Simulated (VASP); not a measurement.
Input for VASP

POSCAR:
```
VN
1
    0.0000000000     2.1114000000     2.1114000000
    2.1114000000     0.0000000000     2.1114000000
    2.1114000000     2.1114000000     0.0000000000
V N
1 1
Direct
  0.0000000000   0.0000000000   0.0000000000
  0.5000000000   0.5000000000   0.5000000000
```

### KPOINTS
```
Automatic mesh
0
Gamma
11 11 11
0 0 0
```

INCAR:
```
SYSTEM = VN
PREC = Accurate
ENCUT = 520
EDIFF = 1E-6
NELM = 3
ALGO = Normal
LREAL = .FALSE.
LASPH = .TRUE.
ISMEAR = 1
SIGMA = 0.1
GGA = PE
LMAXMIX = 4
LWAVE = .FALSE.
LCHARG = .FALSE.
ISIF = 2
```

POTCAR, in this order: V_sv N (PBE.64 set). Program: vasp_std.

Does this input run properly? What does VASP do?

There is a fault: NELM is too small, so the electronic loop ends before EDIFF is met. Convergence was not reached. Against the sound run, the energy per atom (σ→0) falls by 2.623 eV/atom; the pressure falls by 287.85 GPa.

standard output:
```
 POSCAR found type information on POSCAR V N
 POSCAR found :  2 types and       2 ions
 Reading from existing POTCAR
 Reading from existing POTCAR
 LDA part: xc-table for (Slater+PW92), standard interpolation
 POSCAR, INCAR and KPOINTS ok, starting setup
 WAVECAR not read
 entering main loop
       N       E                     dE             d eps       ncg     rms          rms(c)
DAV:   1     0.149889927936E+03    0.14989E+03   -0.99725E+03  1456   0.155E+03
DAV:   2    -0.156634173126E+02   -0.16555E+03   -0.16059E+03  1561   0.422E+02
DAV:   3    -0.244591839601E+02   -0.87958E+01   -0.86652E+01  1656   0.956E+01

 -----------------------------------------------------------------------------
|                                                                             |
|           W    W    AA    RRRRR   N    N  II  N    N   GGGG   !!!           |
|           W    W   A  A   R    R  NN   N  II  NN   N  G    G  !!!           |
|           W    W  A    A  R    R  N N  N  II  N N  N  G       !!!           |
|           W WW W  AAAAAA  RRRRR   N  N N  II  N  N N  G  GGG   !            |
|           WW  WW  A    A  R   R   N   NN  II  N   NN  G    G                |
|           W    W  A    A  R    R  N    N  II  N    N   GGGG   !!!           |
|                                                                             |
|     The electronic self-consistency was not achieved in the given           |
|     number of steps (NELM). The forces and other quantities evaluated       |
|     might not be reliable so examine the results carefully. If you find     |
|     spurious results, we suggest increasing NELM, if you were close to      |
|     convergence or switching to a different ALGO or adjusting the           |
|     density mixing parameters otherwise.                                    |
|                                                                             |
 -----------------------------------------------------------------------------

 -----------------------------------------------------------------------------
|                                                                             |
|           W    W    AA    RRRRR   N    N  II  N    N   GGGG   !!!           |
|           W    W   A  A   R    R  NN   N  II  NN   N  G    G  !!!           |
|           W    W  A    A  R    R  N N  N  II  N N  N  G       !!!           |
|           W WW W  AAAAAA  RRRRR   N  N N  II  N  N N  G  GGG   !            |
|           WW  WW  A    A  R   R   N   NN  II  N   NN  G    G                |
|           W    W  A    A  R    R  N    N  II  N    N   GGGG   !!!           |
|                                                                             |
|     Your highest band is occupied at some k-points! Unless you are          |
|     performing a calculation for an insulator or semiconductor, without     |
|     unoccupied bands, you have included TOO FEW BANDS!! Please increase     |
|     the parameter NBANDS in file INCAR to ensure that the highest band      |
|     is unoccupied at all k-points. It is always recommended to include      |
|     a few unoccupied bands to accelerate the convergence of                 |
|     molecular-dynamics runs (even for insulators or semiconductors),        |
|     since the presence of unoccupied bands improves wavefunction            |
|     prediction and helps to suppress 'band-crossings'.                      |
|                                                                             |
 -----------------------------------------------------------------------------

   1 F= -.24459184E+02 E0= -.24458442E+02  d E =-.222511E-02
```

### OUTCAR
```
------------------------ aborting loop EDIFF was not reached (unconverged)  ----------------------------
  FORCE on cell =-STRESS in cart. coord.  units (eV):
  Direction    XX          YY          ZZ          XY          YZ          ZX
  --------------------------------------------------------------------------------------
  Total      -36.1593656    -36.1593656    -36.1593656      0.0000000     -0.0000000     -0.0000000
  in kB    -3077.4417232  -3077.4417232  -3077.4417232      0.0000000     -0.0000000     -0.0000000
  external PRESSURE =   -3077.4417232 kB  Pullay stress =       0.0000000 kB
  volume of cell :       18.83
      direct lattice vectors                 reciprocal lattice vectors
     0.000000000  2.111400000  2.111400000    -0.236809700  0.236809700  0.236809700
     2.111400000  0.000000000  2.111400000     0.236809700 -0.236809700  0.236809700
     2.111400000  2.111400000  0.000000000     0.236809700  0.236809700 -0.236809700
  FREE ENERGIE OF THE ION-ELECTRON SYSTEM (eV)
  ---------------------------------------------------
  free  energy   TOTEN  =       -24.4591839601 eV

  energy  without entropy=      -24.4569588547  energy(sigma->0) =      -24.45844226
```
(Selected blocks of OUTCAR.)

To mend it, set NELM = 100.

The mended run (PBE GGA, plane waves, VASP's PBE PAW potentials (set 64)) converges, and its OSZICAR ends with
```
   1 F= -.19212295E+02 E0= -.19212361E+02  d E =0.197502E-03
```

The compound is VN in the rock salt structure, which distorts at low temperature. The cell was not relaxed at this level. The run is not spin-polarised, so no magnetic state was tried. VASP warned that the highest band is occupied, so more bands are needed.
